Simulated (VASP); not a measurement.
# H in VASP: further runs, part 2 of 3

VASP 6.6.1. Earlier steps stand in the parts before.

### 4 Single point, PBE+D3(BJ)

Input file INCAR:

```
SYSTEM = H
PREC = Accurate
ENCUT = 520
EDIFF = 1E-6
ISMEAR = -1
SIGMA = 0.02
LREAL = Auto
LASPH = .TRUE.
NELM = 100
ALGO = Normal
ISIF = 2
LWAVE = .FALSE.
LCHARG = .FALSE.
GGA = PE
IVDW = 12
NBANDS = 22
```

Input file KPOINTS:

```
Automatic mesh
0
G
  1 1 1
  0 0 0
```

Input file POSCAR:

```
H
1.0
    6.7824230000      0.0000000000      0.0000000000
    0.0000000000      6.7824230000      0.0000000000
    0.0000000000      0.0000000000      6.7824230000
H
16
Direct
    0.3066898069      0.8166255629      0.4273104169
    0.3152118351      0.6988800315      0.4146010946
    0.1578049614      0.4669422712      0.5238983178
    0.2273818663      0.4222089952      0.4531713814
    0.8305144047      0.0529309363     -0.0117214748
    0.8000975463     -0.0531226082     -0.0362702238
    0.1639826947      0.0014891433      0.6075262484
    0.0732923912      0.0505276654      0.6412752493
    0.4184787649      0.3578662080      1.0064692220
    0.3764731277      0.4597766904      0.9892187497
    0.4907980526      0.0741327989      0.3912760971
    0.5911014397      0.0528277284      0.3513198749
    1.0589283505      0.4423640342     -0.0020789031
    1.0588988625      0.5465598356      0.0342797847
    0.7284859703      0.7499384807      0.2068434835
    0.7235319885      0.7024480779      0.3076481664
```

Potentials or basis: VASP PAW PBE potentials, release 64 (H).

Launch:

```bash
$ cat potpaw_PBE.64/H/POTCAR > POTCAR
$ mpirun -np 1 vasp_gam > vasp.out
```

OUTCAR:

```text
SYSTEM = H
   PREC = Accurate
   ENCUT = 520
   EDIFF = 1E-6
   ISMEAR = -1
   LREAL = Auto
   LASPH = .TRUE.
   NELM = 100
   ISIF = 2
   GGA = PE
   IVDW = 12
 IVDW          = 12

 ion  position               nearest neighbor table
   1  0.307  0.817  0.427-   2 0.81
   2  0.315  0.699  0.415-   1 0.81
   3  0.158  0.467  0.524-   4 0.74
   4  0.227  0.422  0.453-   3 0.74
   5  0.831  0.053  0.988-   6 0.77
   6  0.800  0.947  0.964-   5 0.77
[... 8 lines left out ...]
  15  0.728  0.750  0.207-  16 0.76
  16  0.724  0.702  0.308-  15 0.76

  LATTYP: Found a simple cubic cell.
 ALAT       =     6.7824230000

  Lattice vectors:

 A1 = (   6.7824230000,   0.0000000000,   0.0000000000)
 A2 = (   0.0000000000,   6.7824230000,   0.0000000000)
 A3 = (   0.0000000000,   0.0000000000,   6.7824230000)

Analysis of symmetry for initial positions (statically):
[... 177 lines left out ...]

 E-fermi :  -7.9445     XC(G=0):  -4.0474

 val. band max:       -8.4545678839   @ k =   0.0000   0.0000   0.0000
 cond. band min:       0.2707336385   @ k =   0.0000   0.0000   0.0000
 fundamental gap:      8.7253015223
 Fermi energy:        -7.9445114438

 k-point     1 :       0.0000    0.0000    0.0000
  band No.  band energies     occupation
      1     -10.6672      2.00000
      2     -10.0286      2.00000
      3      -9.9323      2.00000
      4      -9.5127      2.00000
      5      -9.4317      2.00000
      6      -9.0392      2.00000
[... 12 lines left out ...]
     19       3.1490      0.00000
     20       3.5193      0.00000
 [bands above 20 left out]

------------------------ aborting loop because EDIFF is reached ----------------------------------------

 Edisp (eV)   -0.18090

 E8    (eV) :    -0.0318

  FORCE on cell =-STRESS in cart. coord.  units (eV):
  Direction    XX          YY          ZZ          XY          YZ          ZX
  --------------------------------------------------------------------------------------
  -------------------------------------------------------------------------------------
  Total       1.05490    -0.84067    -0.09436    -0.10294    -0.12608    -0.48939
  in kB       5.41709    -4.31702    -0.48456    -0.52859    -0.64747    -2.51313
  external pressure =        0.21 kB  Pullay stress =        0.00 kB

 VOLUME and BASIS-vectors are now :
 -----------------------------------------------------------------------------
  energy-cutoff  :      520.00
  volume of cell :      312.00
      direct lattice vectors                 reciprocal lattice vectors
     6.782423000  0.000000000  0.000000000     0.147439934  0.000000000  0.000000000
     0.000000000  6.782423000  0.000000000     0.000000000  0.147439934  0.000000000
     0.000000000  0.000000000  6.782423000     0.000000000  0.000000000  0.147439934

 POSITION                                       TOTAL-FORCE (eV/Angst)
 -----------------------------------------------------------------------------------
      2.08010      5.53870      2.89820         0.163272     -1.541432     -0.230945
      2.13790      4.74010      2.81200        -0.102752      1.659146      0.147473
      1.07030      3.16700      3.55330        -0.278461      0.024589      0.264025
      1.54220      2.86360      3.07360         0.190294     -0.310739     -0.211492
      5.63290      0.35900      6.70292        -0.148415     -0.485724     -0.131548
      5.42660      6.42212      6.53642         0.153870      0.544500      0.077078
[... 8 lines left out ...]
      4.94090      5.08640      1.40290         0.004644     -0.162468      0.246871
      4.90730      4.76430      2.08660         0.023367      0.058584     -0.217976
 -----------------------------------------------------------------------------------
    total drift:                               -0.000067     -0.000238      0.000916

  FREE ENERGIE OF THE ION-ELECTRON SYSTEM (eV)
  ---------------------------------------------------
  free  energy   TOTEN  =       -54.0972740808 eV

  energy  without entropy=      -54.0972740808  energy(sigma->0) =      -54.09727408
```

Wall time 8.5 s (1 thread of Intel Xeon 6975P-C (Granite Rapids), shared host); peak memory 0.31 GiB.

What came out:

```
Free energy                : -54.0973 eV
Pressure                   : 0.0 GPa
Largest force              : 1.669 eV/Å
Band gap on the k mesh     : 8.73 eV, direct
Dispersion energy per atom : -0.011 eV
```

Forces on the atoms (eV/Å):
```
H    0.163 -1.541 -0.231
H   -0.103  1.659  0.147
H   -0.278  0.025  0.264
H    0.190 -0.311 -0.211
H   -0.148 -0.486 -0.132
H    0.154  0.544  0.077
H    0.411 -0.221 -0.133
H   -0.447  0.287  0.176
H    0.026  0.218 -0.047
H    0.234 -0.295  0.043
H   -0.076  0.111  0.037
H    0.092  0.038 -0.036
H   -0.107  0.058  0.007
H   -0.138  0.017  0.009
H    0.005 -0.162  0.247
H    0.023  0.059 -0.218
```

### 5 Single point, PBE+D3(BJ)

INCAR is that of step 4.

KPOINTS is that of step 4.

Input file POSCAR:

```
H
1.0
    6.7824230000      0.0000000000      0.0000000000
    0.0000000000      6.7824230000      0.0000000000
    0.0000000000      0.0000000000      6.7824230000
H
16
Direct
    0.2253177073      0.8601940634      0.3645010050
    0.3024287928      0.7869606481      0.3710473381
    0.1562568421      0.4807279051      0.3724332735
    0.0881543366      0.4862716466      0.4685346225
    0.7470191700      0.0260378924     -0.1675949731
    0.7705358395     -0.0792489646     -0.1987932631
    0.1254566399      0.1451398711      0.5359294164
    0.1922174421      0.1649410543      0.4467872322
    0.4128023274      0.4330310864      1.0114232038
    0.4796810815      0.4437057376      1.1203075951
    0.5803825565      0.0719801758      0.4837209357
    0.5493464504      0.0466352511      0.5902757761
    0.9878328143      0.5797780528      0.1054637848
    1.0674356347      0.4911519084      0.0911621112
    0.7490833291      0.6012453072      0.3244858069
    0.6541762435      0.6121411183      0.3634099495
```

Potentials or basis: VASP PAW PBE potentials, release 64 (H).

Launch:

```bash
$ cat potpaw_PBE.64/H/POTCAR > POTCAR
$ mpirun -np 1 vasp_gam > vasp.out
```

OUTCAR:

```text
SYSTEM = H
   PREC = Accurate
   ENCUT = 520
   EDIFF = 1E-6
   ISMEAR = -1
   LREAL = Auto
   LASPH = .TRUE.
   NELM = 100
   ISIF = 2
   GGA = PE
   IVDW = 12
 IVDW          = 12

 ion  position               nearest neighbor table
   1  0.225  0.860  0.365-   2 0.72
   2  0.302  0.787  0.371-   1 0.72
   3  0.156  0.481  0.372-   4 0.80
   4  0.088  0.486  0.469-   3 0.80
   5  0.747  0.026  0.832-   6 0.76
   6  0.771  0.921  0.801-   5 0.76
[... 8 lines left out ...]
  15  0.749  0.601  0.324-  16 0.70
  16  0.654  0.612  0.363-  15 0.70

  LATTYP: Found a simple cubic cell.
 ALAT       =     6.7824230000

  Lattice vectors:

 A1 = (   6.7824230000,   0.0000000000,   0.0000000000)
 A2 = (   0.0000000000,   6.7824230000,   0.0000000000)
 A3 = (   0.0000000000,   0.0000000000,   6.7824230000)

Analysis of symmetry for initial positions (statically):
[... 177 lines left out ...]

 E-fermi :  -7.6987     XC(G=0):  -4.0348

 val. band max:       -8.2275186332   @ k =   0.0000   0.0000   0.0000
 cond. band min:      -0.0638884656   @ k =   0.0000   0.0000   0.0000
 fundamental gap:      8.1636301676
 Fermi energy:        -7.6987336456

 k-point     1 :       0.0000    0.0000    0.0000
  band No.  band energies     occupation
      1     -10.7607      2.00000
      2     -10.0167      2.00000
      3      -9.8846      2.00000
      4      -9.3769      2.00000
      5      -8.9918      2.00000
      6      -8.9211      2.00000
[... 12 lines left out ...]
     19       3.4442      0.00000
     20       3.7607      0.00000
 [bands above 20 left out]

------------------------ aborting loop because EDIFF is reached ----------------------------------------

 Edisp (eV)   -0.20347

 E8    (eV) :    -0.0363

  FORCE on cell =-STRESS in cart. coord.  units (eV):
  Direction    XX          YY          ZZ          XY          YZ          ZX
  --------------------------------------------------------------------------------------
  -------------------------------------------------------------------------------------
  Total       0.24698     0.13616    -2.22531    -0.00976    -0.48999     0.17123
  in kB       1.26831     0.69919   -11.42736    -0.05010    -2.51619     0.87931
  external pressure =       -3.15 kB  Pullay stress =        0.00 kB

 VOLUME and BASIS-vectors are now :
 -----------------------------------------------------------------------------
  energy-cutoff  :      520.00
  volume of cell :      312.00
      direct lattice vectors                 reciprocal lattice vectors
     6.782423000  0.000000000  0.000000000     0.147439934  0.000000000  0.000000000
     0.000000000  6.782423000  0.000000000     0.000000000  0.147439934  0.000000000
     0.000000000  0.000000000  6.782423000     0.000000000  0.000000000  0.147439934

 POSITION                                       TOTAL-FORCE (eV/Angst)
 -----------------------------------------------------------------------------------
      1.52820      5.83420      2.47220        -0.690330      0.687698     -0.075359
      2.05120      5.33750      2.51660         0.718028     -0.715889      0.023714
      1.05980      3.26050      2.52600        -0.887081      0.190117      1.414484
      0.59790      3.29810      3.17780         0.946950     -0.026021     -1.156048
      5.06660      0.17660      5.64572         0.170121     -0.416939     -0.010905
      5.22610      6.24492      5.43412        -0.011426      0.353717      0.210185
[... 8 lines left out ...]
      5.08060      4.07790      2.20080         1.889958     -0.225796     -0.762829
      4.43690      4.15180      2.46480        -1.881254      0.239207      0.786734
 -----------------------------------------------------------------------------------
    total drift:                                0.000339     -0.000436     -0.000281

  FREE ENERGIE OF THE ION-ELECTRON SYSTEM (eV)
  ---------------------------------------------------
  free  energy   TOTEN  =       -53.6825330005 eV

  energy  without entropy=      -53.6825330005  energy(sigma->0) =      -53.68253300
```

OSZICAR:

```text
N       E                     dE             d eps       ncg     rms          rms(c)
DAV:   1     0.443921334729E+02    0.44392E+02   -0.52371E+03    44   0.504E+02
DAV:   2    -0.466148409986E+02   -0.91007E+02   -0.83396E+02    72   0.105E+02
DAV:   3    -0.578496591716E+02   -0.11235E+02   -0.11180E+02    56   0.405E+01
DAV:   4    -0.580322456677E+02   -0.18259E+00   -0.18250E+00    56   0.653E+00
DAV:   5    -0.580335352961E+02   -0.12896E-02   -0.12896E-02    50   0.540E-01    0.120E+01
DAV:   6    -0.550553135270E+02    0.29782E+01   -0.10282E+00    56   0.371E+00    0.665E+00
DAV:   7    -0.534470786455E+02    0.16082E+01   -0.26836E+00    64   0.613E+00    0.813E-01
DAV:   8    -0.534920556894E+02   -0.44977E-01   -0.65926E-02    44   0.119E+00    0.590E-01
DAV:   9    -0.534787306791E+02    0.13325E-01   -0.20224E-02    50   0.578E-01    0.135E-01
DAV:  10    -0.534792183194E+02   -0.48764E-03   -0.72812E-04    44   0.161E-01    0.610E-02
DAV:  11    -0.534790941466E+02    0.12417E-03   -0.67421E-04    44   0.156E-01    0.284E-02
DAV:  12    -0.534790844782E+02    0.96685E-05   -0.14167E-04    56   0.654E-02    0.204E-02
DAV:  13    -0.534790681310E+02    0.16347E-04   -0.25350E-05    44   0.346E-02    0.686E-03
DAV:  14    -0.534790689072E+02   -0.77616E-06   -0.13582E-05    64   0.185E-02    0.438E-03
DAV:  15    -0.534790678062E+02    0.11010E-05   -0.45196E-07    36   0.503E-03    0.152E-03
DAV:  16    -0.534790675538E+02    0.25237E-06   -0.68568E-07    42   0.442E-03
   1 F= -.53682533E+02 E0= -.53682533E+02  d E =-.361421E-11
```

Wall time 10 s (1 thread of Intel Xeon 6975P-C (Granite Rapids), shared host); peak memory 0.32 GiB.

Results:

* Free energy: -53.6825 eV
* Pressure: -0.3 GPa
* Largest force: 2.675 eV/Å
* Band gap on the k mesh: 8.16 eV, direct
* Dispersion energy per atom: -0.013 eV

Forces in eV/Å, atoms in the order of the input:
```
H   -0.690  0.688 -0.075
H    0.718 -0.716  0.024
H   -0.887  0.190  1.414
H    0.947 -0.026 -1.156
H    0.170 -0.417 -0.011
H   -0.011  0.354  0.210
H    0.350  0.006 -0.470
H   -0.399 -0.204  0.561
H    1.385  0.205  2.261
H   -1.396 -0.235 -2.270
H   -0.260 -0.138  0.655
H    0.170  0.213 -0.840
H    1.134 -1.265 -0.370
H   -1.239  1.331  0.042
H    1.890 -0.226 -0.763
H   -1.881  0.239  0.787
```

Levels at points of the mesh, in eV from the valence-band top:
```
           k point  band 6  band 7  band 8  band 9  band 10  band 11
(0.00, 0.00, 0.00)   -0.69   -0.47    0.00    8.16     8.57     8.97
```

### 6 Single point, PBE+D3(BJ)

Input file INCAR:

```
ALGO = Normal
EDIFF = 1E-7
ENCUT = 520
GGA = PE
ISIF = 2
ISMEAR = -1
IVDW = 12
LASPH = T
LCHARG = T
LELF = T
LREAL = Auto
LVHAR = T
LWAVE = F
NBANDS = 22
NELM = 100
PREC = Accurate
SIGMA = 0.02
```

Input file KPOINTS:

```
k-points
0
Gamma
  1 1 1
```

Input file POSCAR:

```
H
1.0
    6.7824230000      0.0000000000      0.0000000000
    0.0000000000      6.7824230000      0.0000000000
    0.0000000000      0.0000000000      6.7824230000
H
16
Direct
    0.2968408193      0.9007695332      0.2146725440
    0.2669400006      0.8118485090      0.1798029996
    0.2451188904      0.6262953520      0.6693478127
    0.1883692598      0.6612386163      0.5874154414
    0.8367216259     -0.0632222437     -0.1874698762
    0.9147910710     -0.0283526993     -0.2570910130
    0.1614024958      0.1776946085      0.4721763889
    0.0854561858      0.2010933261      0.5471201074
    0.3214485443      0.5078568529      1.1182581800
    0.4109298403      0.4711443093      1.0792455734
    0.5307837627      0.0208037747      0.5481226989
    0.4265142413      0.0355772561      0.5949791100
    0.9760523636      0.6286691349     -0.0613055246
    0.8774887677      0.6635976553     -0.0132695941
    0.5822402997      0.6869521408      0.4234327467
    0.6781352328      0.6520678524      0.4678121668
```

Potentials or basis: VASP PAW PBE potentials, release 64 (H).

Launch:

```bash
$ cat potpaw_PBE.64/H/POTCAR > POTCAR
$ mpirun -np 1 vasp_gam > vasp.out
```

Wall time 12 s (1 thread of Intel Xeon 6975P-C (Granite Rapids), shared host); peak memory 0.31 GiB.

It converged, with:

```yaml
Free_energy: -54.0762 eV
Pressure: 0.6 GPa
Largest_force: 3.105 eV/Å
Band_gap_on_the_k_mesh: 9.18 eV, direct
Dispersion_energy_per_atom: -0.012 eV
```

Forces in eV/Å, atoms in the order of the input:
```
H    0.905  2.763  1.092
H   -0.939 -2.667 -1.065
H    0.680 -0.418  0.973
H   -0.683  0.417 -0.962
H   -0.034  0.074 -0.042
H    0.004  0.077 -0.061
H    0.188 -0.039 -0.232
H   -0.247  0.099  0.203
H   -1.402  0.507  0.603
H    1.427 -0.617 -0.631
H   -0.893  0.131  0.435
H    0.938 -0.117 -0.395
H   -0.848  0.229  0.446
H    0.858 -0.391 -0.333
H    0.171 -0.082  0.055
H   -0.126  0.036 -0.086
```

Stress tensor (GPa, compression positive):
```
0.16 0.08 0.32
0.08 1.28 0.18
0.32 0.18 0.37
```

Levels at points of the mesh, in eV from the valence-band top:
```tsv
k point	band 6	band 7	band 8	band 9	band 10	band 11
(0.00, 0.00, 0.00)	-0.58	-0.05	0.00	9.18	9.40	9.52
```

A hybrid or GW would open this gap; PBE tends to underestimate it.

(Continued in part 3 of 3.)
